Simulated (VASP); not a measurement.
Input:

```
CELL_PARAMETERS angstrom
      6.99015     0.00000     0.00000
      0.00000     2.85372     0.00000
      0.00000     0.00000    29.77564
ATOMIC_POSITIONS crystal
  Al 0.66667 0.25000 0.26483
  Al 0.00000 0.75000 0.29250
  Al 0.33333 0.25000 0.32017
  Al 0.66667 0.75000 0.34783
  Al 0.00000 0.25000 0.37550
  Al 0.33333 0.75000 0.40317
  Al 0.66667 0.25000 0.43083
  Al 0.00000 0.75000 0.45850
  Al 0.33333 0.25000 0.48617
  Al 0.66667 0.75000 0.51383
  Al 0.00000 0.25000 0.54150
  Al 0.33333 0.75000 0.56917
  Al 0.66667 0.25000 0.59683
  Al 0.00000 0.75000 0.62450
  Al 0.33333 0.25000 0.65217
  Al 0.66667 0.75000 0.67983
  Al 0.00000 0.25000 0.70750
  Al 0.33333 0.75000 0.73517
```

Calculation: PBE GGA, VASP's PBE PAW potentials (set 64) (plane waves; VASP). Run with PREC = Normal, LREAL = Auto, EDIFF = 1E-5, 400 eV cut-off, 4×10×1 Γ-centred mesh, first-order Methfessel-Paxton smearing of 0.10 eV, potentials Al.

Task: The ions are relaxed. What does this cell relax into?

Result: 
```
CELL_PARAMETERS angstrom
      6.99015     0.00000     0.00000
      0.00000     2.85372     0.00000
      0.00000     0.00000    29.77564
ATOMIC_POSITIONS crystal
  Al 0.67086 0.25000 0.26638
  Al 0.99641 0.75000 0.29246
  Al 0.33042 0.25000 0.31513
  Al 0.66591 0.75000 0.34858
  Al 0.00246 0.25000 0.37525
  Al 0.33482 0.75000 0.40098
  Al 0.66802 0.25000 0.43065
  Al 0.00277 0.75000 0.45884
  Al 0.33509 0.25000 0.48617
  Al 0.66491 0.75000 0.51383
  Al 0.99723 0.25000 0.54116
  Al 0.33198 0.75000 0.56935
  Al 0.66518 0.25000 0.59902
  Al 0.99754 0.75000 0.62475
  Al 0.33409 0.25000 0.65142
  Al 0.66958 0.75000 0.68487
  Al 0.00359 0.25000 0.70754
  Al 0.32914 0.75000 0.73362
```

Task: How much energy does the relaxation gain?

Result: The energy (σ→0) changes by -3.3 meV/atom, in 11 ionic steps.

The cell is a thin slab with vacuum, built from Al (fcc): (211) face.
